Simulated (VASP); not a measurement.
## MnGePd: a series over U

What does DFT+U do to MnGePd? The start is a cell from a database of measured crystal structures.

Method: PBEsol, spin-polarised from a ferromagnetic start; plane waves and PAW (Pd, Ge_d, Mn_pv), in the first sound run; inputs show where later runs differ, in VASP 6.6.1.

## Step 1: The structure

The structure is hexagonal, space group P-62m (No. 189). The conventional cell has a = 6.639 Å, b = 6.639 Å, c = 3.577 Å, α = 90.00°, β = 90.00°, γ = 120.00°. Nearest to Pd lie 4 Ge at 2.48 to 2.50 Å and 6 Mn at 2.84 to 2.97 Å and 2 Pd at 2.98 Å. Ge has 6 Pd at 2.48 Å and 3 Mn at 2.71 Å nearest. Ge has 3 Pd at 2.50 Å and 6 Mn at 2.69 Å nearest. Nearest to Mn lie 5 Ge at 2.69 to 2.71 Å and 6 Pd at 2.84 to 2.97 Å. Farther neighbours are not listed.

## Step 2: Series over U, start order fm, U 0

U penalises partly filled orbitals; repeating the run over U shows how far moments and gap depend on it.

The input, INCAR:

```
SYSTEM = MnGePd
PREC = Normal
ENCUT = 380
EDIFF = 1E-06
NELM = 150
ISMEAR = 1
SIGMA = 0.05
LREAL = .FALSE.
ALGO = Normal
GGA = PS
NBANDS = 67
ISPIN = 2
MAGMOM = 0 0 0 0 0 0 4 4 4
LASPH = .TRUE.
LMAXMIX = 4
LORBIT = 11
LWAVE = .FALSE.
LCHARG = .FALSE.
KPAR = 2
AMIX = 0.2
BMIX = 1E-04
AMIX_MAG = 0.8
BMIX_MAG = 1E-04
NEDOS = 1200
```

The input, POSCAR:

```
MnGePd
1.0
    6.6390000000      0.0000000000      0.0000000000
   -3.3195000000      5.7495426557      0.0000000000
    0.0000000000      0.0000000000      3.5770000000
Pd Ge Mn
3 3 3
Direct
    0.0000000000      0.2589500000      0.0000000000
    0.7410500000      0.7410500000      0.0000000000
    0.2589500000      0.0000000000      0.0000000000
    0.0000000000      0.0000000000      0.5000000000
    0.6666666667      0.3333333333      0.0000000000
    0.3333333333      0.6666666667      0.0000000000
    0.0000000000      0.5914500000      0.5000000000
    0.4085500000      0.4085500000      0.5000000000
    0.5914500000      0.0000000000      0.5000000000
```

The input, KPOINTS:

```
Automatic mesh
0
Gamma
3 3 5
0 0 0
```

The projector-augmented-wave data sets are Pd, Ge_d and Mn_pv (PBE family, release 64).

Run with:

```console
mpirun -np 2 vasp_std
```

The log of the run:

```text
[banner, memory and clock lines left out]
running    2 mpi-ranks, on    1 nodes
 distrk:  each k-point on    1 cores,    2 groups
 distr:  one band on    1 cores,    1 groups

 POSCAR found type information on POSCAR PdGeMn
 POSCAR found :  3 types and       9 ions
|                                                                             |
|               ----> ADVICE to this user running VASP <----                  |
|                                                                             |
|     You enforced a specific xc type in the INCAR file but a different       |
|     [... a line on the potential file left out ...]
|     I HOPE YOU KNOW WHAT YOU ARE DOING!                                     |
|                                                                             |

 LDA part: xc-table for (Slater+PW92), standard interpolation
 POSCAR, INCAR and KPOINTS ok, starting setup
 FFT: planning ... GRIDC
 FFT: planning ... GRID_SOFT
 FFT: planning ... GRID
 WAVECAR not read
 entering main loop
       N       E                     dE             d eps       ncg     rms          rms(c)
DAV:   1     0.130637080548E+04    0.13064E+04   -0.43974E+04  3182   0.321E+03
DAV:   2     0.162138273134E+03   -0.11442E+04   -0.10963E+04  2412   0.867E+02
DAV:   3    -0.514160398191E+02   -0.21355E+03   -0.20100E+03  2448   0.233E+02
DAV:   4    -0.697620139285E+02   -0.18346E+02   -0.17927E+02  2922   0.740E+01
DAV:   5    -0.703210838407E+02   -0.55907E+00   -0.55698E+00  2741   0.141E+01    0.279E+01
DAV:   6    -0.664740068960E+02    0.38471E+01   -0.37197E+01  2937   0.339E+01    0.209E+01
DAV:   7    -0.644957163049E+02    0.19783E+01   -0.11068E+01  2803   0.275E+01    0.112E+01
DAV:   8    -0.642915486001E+02    0.20417E+00   -0.16710E+00  2583   0.806E+00    0.728E+00
DAV:   9    -0.642042738830E+02    0.87275E-01   -0.32055E-01  3001   0.396E+00    0.436E+00
DAV:  10    -0.641639506876E+02    0.40323E-01   -0.12015E-01  2795   0.266E+00    0.203E+00
DAV:  11    -0.641672766603E+02   -0.33260E-02   -0.33814E-02  3154   0.145E+00    0.592E-01
DAV:  12    -0.641646748439E+02    0.26018E-02   -0.95775E-03  2720   0.692E-01    0.204E-01
DAV:  13    -0.641643623636E+02    0.31248E-03   -0.27815E-03  3173   0.345E-01    0.114E-01
DAV:  14    -0.641642809269E+02    0.81437E-04   -0.40607E-04  2944   0.150E-01    0.475E-02
DAV:  15    -0.641642830865E+02   -0.21596E-05   -0.81591E-05  2747   0.631E-02    0.232E-02
DAV:  16    -0.641642765535E+02    0.65330E-05   -0.31009E-05  2916   0.406E-02    0.111E-02
DAV:  17    -0.641642765615E+02   -0.79872E-08   -0.23010E-06  1856   0.980E-03
   1 F= -.64164277E+02 E0= -.64164174E+02  d E =-.307258E-03  mag=    10.1999
```

Run time: 26 s. Hardware: 2 MPI ranks of Intel Xeon 6975P-C (Granite Rapids), shared host; peak memory 0.41 GiB.

Lines that name or quote the potential files are left out of all logs, and their timing lines are given in words.

OUTCAR, selected parts (step 2):

```text
ion  position               nearest neighbor table
   1  0.000  0.259  0.000-   4 2.48   4 2.48   5 2.50   6 2.50   7 2.84   7 2.84   9 2.97   9 2.97
                             8 2.97   8 2.97   2 2.98   3 2.98
   2  0.741  0.741  0.000-   4 2.48   4 2.48   5 2.50   6 2.50   8 2.84   8 2.84   9 2.97   9 2.97
                             7 2.97   7 2.97   1 2.98   3 2.98
   3  0.259  0.000  0.000-   4 2.48   4 2.48   6 2.50   5 2.50   9 2.84   9 2.84   8 2.97   7 2.97
                             8 2.97   7 2.97   1 2.98   2 2.98
   4  0.000  0.000  0.500-   1 2.48   2 2.48   1 2.48   2 2.48   3 2.48   3 2.48   8 2.71   7 2.71
                             9 2.71
   5  0.667  0.333  0.000-   1 2.50   3 2.50   2 2.50   9 2.69   9 2.69   7 2.69   7 2.69   8 2.69
                             8 2.69
   6  0.333  0.667  0.000-   3 2.50   1 2.50   2 2.50   7 2.69   7 2.69   9 2.69   9 2.69   8 2.69
                             8 2.69
   7  0.000  0.591  0.500-   6 2.69   6 2.69   5 2.69   5 2.69   4 2.71   1 2.84   1 2.84   3 2.97
                             3 2.97   2 2.97   2 2.97
   8  0.409  0.409  0.500-   6 2.69   6 2.69   5 2.69   5 2.69   4 2.71   2 2.84   2 2.84   3 2.97
                             3 2.97   1 2.97   1 2.97
   9  0.591  0.000  0.500-   5 2.69   5 2.69   6 2.69   6 2.69   4 2.71   3 2.84   3 2.84   2 2.97
                             1 2.97   2 2.97   1 2.97

  LATTYP: Found a hexagonal cell.
 ALAT       =     6.6390000000
 C/A-ratio  =     0.5387859617

 Subroutine GETGRP returns: Found 12 space group operations
 (whereof 12 operations were pure point group operations)

The static configuration has the point symmetry D_3h.

 Found      9 irreducible k-points:

   k-points           NKPTS =      9   k-points in BZ     NKDIM =      9   number of bands    NBANDS=     67

   dimension x,y,z NGX =    32 NGY =   32 NGZ =   18
   dimension x,y,z NGXF=    64 NGYF=   64 NGZF=   36

   ENCUT  =  380.0 eV  27.93 Ry    5.28 a.u.  10.55 10.55  5.69*2*pi/ulx,y,z

   NELECT =     111.0000    total number of electrons

 k-points in reciprocal lattice and weights: Automatic mesh
   0.00000000  0.00000000  0.00000000       0.022
   0.33333333  0.00000000  0.00000000       0.133
   0.33333333  0.33333333  0.00000000       0.044
   0.00000000  0.00000000  0.20000000       0.044
   0.33333333  0.00000000  0.20000000       0.267
   0.33333333  0.33333333  0.20000000       0.089
   0.00000000  0.00000000  0.40000000       0.044
   0.33333333  0.00000000  0.40000000       0.267
   0.33333333  0.33333333  0.40000000       0.089

 average (electrostatic) potential at core
       1 -72.3538       2 -72.3538       3 -72.3538       4 -70.2924       5 -70.0173
       6 -70.0173       7 -65.7692       8 -65.7692       9 -65.7692

 E-fermi :   8.7652

 spin component 1
 k-point     1 :       0.0000    0.0000    0.0000
  band No.  band energies     occupation
    ...
     57       7.0628      1.00000
     58       7.1637      1.00000
     59       7.1637      1.00000
     60       7.3575      1.00000
     61       7.3575      1.00000
     62       9.0307     -0.00000
     63      11.9034      0.00000
     64      12.4706      0.00000
     65      12.4706      0.00000
     66      13.3387      0.00000
    ...

 k-point     2 :       0.3333    0.0000    0.0000
  band No.  band energies     occupation
    ...
     57       7.1372      1.00000
     58       7.2708      1.00000
     59       7.4776      1.00000
     60       7.6990      1.00000
     61       8.5615      1.00000
     62      10.2939      0.00000
     63      10.3108      0.00000
     64      10.9630      0.00000
     65      12.3915      0.00000
     66      13.2003      0.00000
    ...

 k-point     3 :       0.3333    0.3333    0.0000
  band No.  band energies     occupation
    ...
     56       7.2948      1.00000
     57       7.2949      1.00000
     58       7.2972      1.00000
     59       7.2972      1.00000
     60       7.5594      1.00000
     61      10.0593      0.00000
     62      10.3166      0.00000
     63      10.3166      0.00000
     64      11.7099      0.00000
     65      11.7099      0.00000
    ...

 k-point     4 :       0.0000    0.0000    0.2000
  band No.  band energies     occupation
    ...
     58       7.5101      1.00000
     59       7.5101      1.00000
     60       7.5529      1.00000
     61       7.5540      1.00000
     62       7.5908      1.00000
     63      10.8170      0.00000
     64      10.8942      0.00000
     65      12.2986      0.00000
     66      12.2986      0.00000
     67      13.4657      0.00000

 k-point     5 :       0.3333    0.0000    0.2000
  band No.  band energies     occupation
    ...
     57       7.1022      1.00000
     58       7.2356      1.00000
     59       8.0965      1.00000
     60       8.4219      1.00000
     61       8.5894      1.00000
     62       9.1916     -0.00000
     63      10.0445      0.00000
     64      10.5076      0.00000
     65      11.1294      0.00000
     66      11.2592      0.00000
    ...

 k-point     6 :       0.3333    0.3333    0.2000
  band No.  band energies     occupation
    ...
     56       7.0118      1.00000
     57       7.0430      1.00000
     58       7.7480      1.00000
     59       7.9774      1.00000
     60       7.9774      1.00000
     61       9.6344     -0.00000
     62       9.6344     -0.00000
     63      10.1657      0.00000
     64      10.7301      0.00000
     65      10.8759      0.00000
    ...

  Total       -5.3669686     -5.3669686     -4.1804963      0.0000000     -0.0000000      0.0000000
  in kB      -62.9774005    -62.9774005    -49.0550262      0.0000000     -0.0000000      0.0000000
  external PRESSURE =     -58.3366091 kB  Pullay stress =       0.0000000 kB

  energy-cutoff  :      380.00
  volume of cell :      136.54
      direct lattice vectors                 reciprocal lattice vectors
     6.639000000  0.000000000  0.000000000     0.150625094  0.086963439  0.000000000
    -3.319500000  5.749542656  0.000000000     0.000000000  0.173926877  0.000000000
     0.000000000  0.000000000  3.577000000     0.000000000  0.000000000  0.279563880

 POSITION                                       TOTAL-FORCE (eV/Angst)
 -----------------------------------------------------------------------------------
     -0.85958      1.48884      0.00000        -0.193060      0.334391     -0.000000
      2.45992      4.26070      0.00000        -0.193060     -0.334391     -0.000000
      1.71917      0.00000      0.00000         0.386121      0.000000      0.000000
      0.00000      0.00000      1.78850        -0.000000      0.000000     -0.000000
      3.31950      1.91651      0.00000        -0.000000      0.000000     -0.000000
     -0.00000      3.83303      0.00000        -0.000000      0.000000     -0.000000
     -1.96332      3.40057      1.78850        -0.032395      0.056110     -0.000000
      1.35618      2.34898      1.78850        -0.032395     -0.056110      0.000000
      3.92664      0.00000      1.78850         0.064790      0.000000     -0.000000
 -----------------------------------------------------------------------------------
    total drift:                                0.000212      0.000366     -0.000067

  FREE ENERGIE OF THE ION-ELECTRON SYSTEM (eV)
  ---------------------------------------------------
  free  energy   TOTEN  =       -64.1642765615 eV

  energy  without entropy=      -64.1639693036  energy(sigma->0) =      -64.16417414

 total charge
# of ion       s       p       d       tot
------------------------------------------
    1        0.484   0.613   8.572   9.669
    2        0.484   0.613   8.572   9.669
    3        0.484   0.613   8.572   9.669
    4        1.100   1.281  10.115  12.496
    5        1.107   1.257  10.068  12.432
    6        1.107   1.257  10.068  12.432
    7        0.243   6.201   5.018  11.461
    8        0.243   6.201   5.018  11.461
    9        0.243   6.201   5.018  11.461
--------------------------------------------------
tot          5.494  24.234  71.021 100.749

 magnetization (x)
# of ion       s       p       d       tot
------------------------------------------
    1       -0.027  -0.036   0.029  -0.035
    2       -0.027  -0.036   0.029  -0.035
    3       -0.027  -0.036   0.029  -0.035
    4       -0.012  -0.068   0.004  -0.076
    5       -0.014  -0.138   0.008  -0.144
    6       -0.014  -0.138   0.008  -0.144
    7        0.028   0.018   3.420   3.465
    8        0.028   0.018   3.420   3.465
    9        0.028   0.018   3.420   3.465
--------------------------------------------------
tot         -0.038  -0.397  10.365   9.930

[... 6 further parts left out ...]
```

The magnetic state follows from one typed start and may not be the lowest. The k-mesh is coarse for a metal. The PAW data sets were made with PBE, which is usual practice but a small mismatch for other functionals.

Numbers from this step:

| Property | Result |
| --- | --- |
| electronic cycles | 17 |
| electrons | 111 |
| free energy (TOTEN) | -64.1643 eV |
| energy at zero smearing | -64.1642 eV |
| Fermi energy | 8.765 eV |
| moment of the cell, from the last line of the log | 10.20 μB |
| labelled metallic, from the levels on this mesh | yes |

Spin moment in the PAW sphere by atom:

```tsv
atom	spin moment in the PAW sphere (μB)
Pd1	-0.04
Pd2	-0.04
Pd3	-0.04
Ge4	-0.08
Ge5	-0.14
Ge6	-0.14
Mn7	3.46
Mn8	3.46
Mn9	3.46
```

Force by atom:

```tsv
atom	x (eV/Å)	y (eV/Å)	z (eV/Å)	size
Pd1	-0.193	0.334	0.000	0.386
Pd2	-0.193	-0.334	0.000	0.386
Pd3	0.386	0.000	0.000	0.386
Ge4	0.000	0.000	0.000	0.000
Ge5	0.000	0.000	0.000	0.000
Ge6	0.000	0.000	0.000	0.000
Mn7	-0.032	0.056	0.000	0.065
Mn8	-0.032	-0.056	0.000	0.065
Mn9	0.065	0.000	0.000	0.065
```

Energy at zero smearing: -64.16417 eV.

(Continued in part 2 of 4.)

[Lines on the potential files, build, host, timing and source positions are cut from VASP's logs without a mark.]

[Logs are printed without paths, hosts, clocks, repeated set-up lines and the standing remarks that a program may print on its own settings, such as how far it seeks lower states.]

[Hosts, paths, dates, database ids (printed as entryN), source tags and the programs' standing remarks are cut or masked in the printed files.]

[In band tables of VASP the shares of atoms and orbitals are scaled to a sum of 1 inside the atoms' spheres.]

[Runs that stopped without an error message from VASP are left out.]
